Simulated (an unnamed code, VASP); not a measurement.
**MgCl2 in VASP and in the unnamed code**

INCAR

```
SYSTEM = MgCl2
ALGO = Fast
DIPOL = 0.5 0.5 0.500
EDIFF = 1E-6
EDIFFG = -0.01
ENCUT = 520
GGA = PE
IBRION = 2
IDIPOL = 3
ISIF = 2
ISMEAR = 0
IVDW = 12
LASPH = .True.
LCHARG = .False.
LDIPOL = .True.
LREAL = .False.
LWAVE = .False.
NELM = 100
NSW = 60
PREC = Accurate
SIGMA = 0.02
```

File KPOINTS:

```
k-points
0
Gamma
  9 9 1
  0 0 0
```

POSCAR

```
MgCl2
1.0
    3.5859982887      0.0000000000      0.0000000000
   -1.7929991444      3.0446721725      0.0000000000
    0.0000000000      0.0000000000     32.0000000000
Mg Cl
1 2
Direct
    0.0000000000      0.0000000000      0.5000000000
    0.3333333333      0.6666666667      0.5481238116
    0.3333333333      0.6666666667      0.4518761884
```

Input for the unnamed code:

```yaml
crystal:
  lattice:
    - [3.5859982887, 0.0, 0.0]
    - [-1.7929991444, 3.0446721725, 0.0]
    - [0.0, 0.0, 32.0]
  atoms:
    - { symbol: Mg, position: [0.0, 0.0, 0.5] }
    - { symbol: Cl, position: [0.3333333333, 0.6666666667, 0.5481238116] }
    - { symbol: Cl, position: [0.3333333333, 0.6666666667, 0.4518761884] }
  periodic: [true, true, false]
basis:
  ecutwfc: 420
kpoints:
  mp_grid: { grid: [9, 9, 1] }
  band_path:
    path:
      - [0, 0, 0]
      - [0.5, 0, 0]
      - [0.333333333333, 0.333333333333, 0]
      - [0, 0, 0]
    npoints: 8
hamiltonian:
  xc: pbe
  dispersion: d3bj
scf:
  occupations: { method: gaussian, width: 0.02 }
output:
  forces: true
  stress: true
  eigenvalues: true
relax:
  adjacent_minimum: "off"
  f_tol: 0.01
  max_steps: 40
```

Change from the starting cell: strain along x +0.020, atoms relaxed.

Alike in both runs: task relaxation of the atoms; functional PBE; dispersion D3(BJ); k mesh 9 × 9 × 1; occupations gaussian, width 0.02 eV; no spin polarisation.

|  | VASP | unnamed code |
| --- | --- | --- |
| version | VASP 6.6.1 | unnamed code |
| potentials or method | VASP PAW PBE potentials, release 64 (Mg, Cl) | scalar-relativistic, plane waves, PAW |
| plane-wave cutoff (eV) | 520 | 420 |
| valence electrons in the cell | 16 | 24 |

```csv
,VASP,unnamed code,unnamed code less VASP
"gap on the k mesh at the Fermi level, each at its own relaxed structure (eV)",4.79,4.79,-0.002
```

The two sets of potentials don't hold the same shells in valence. The unnamed code warned: «stress_scf_threshold_loose».
